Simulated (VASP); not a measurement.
Records of electronic-structure calculations.

```json
{"subject": "Germanene 3 layers, AB in VASP", "lattice_ang": [[4.0562, -0.0, 0.0], [-2.0281, 3.5128, 0.0], [0.0, 0.0, 26.07]], "atoms": [["Ge", 0.6667, 0.3333, 0.3548], ["Ge", 0.3333, 0.6667, 0.3848], ["Ge", 0.0, 0.0, 0.4823], ["Ge", 0.6667, 0.3333, 0.516], ["Ge", 0.6667, 0.3333, 0.6157], ["Ge", 0.3333, 0.6667, 0.6466]], "method": "PBE; plane waves and PAW (Ge) (and 1 further level or step)", "program": "VASP 6.6.1", "settings_of_one_run": "PAW datasets (Ge), PAW release PBE 64, 12×12×1 k-mesh, ENCUT 400 eV, ISMEAR -1, SIGMA 0.05 eV", "notes": "Values taken over the cell’s volume include its vacuum.", "results": {"work_function_of_the_clean_slab": "4.58 eV", "polarisability_per_area_of_the_slab_or_monolayer": "0.830 Å"}}
```

Wall times in the study that this comes from, which may hold more runs than are used here (VASP, PBE, Ge, 6 atoms, k-mesh 12×12×1), all on 2 MPI ranks of Intel Xeon 6975P-C (Granite Rapids), shared host:

| run | cutoff | runs | wall time |
| --- | --- | --- | --- |
| cell relaxation | 400 eV | 1 | 3.9 min |
| SCF and DOS | 300 eV | 1 | 22 s |
| SCF | 300 eV | 2 | 17 s each |

[Lines on the potential files, build, host, timing and source positions are cut from VASP's logs without a mark.]

[Logs are printed without paths, hosts, clocks, repeated set-up lines and the standing remarks that a program may print on its own settings, such as how far it seeks lower states.]

[Hosts, paths, dates, database ids (printed as entryN), source tags and the programs' standing remarks are cut or masked in the printed files.]

[Runs that stopped without an error message from VASP are left out.]

[In band tables of VASP the shares of atoms and orbitals are scaled to a sum of 1 inside the atoms' spheres.]
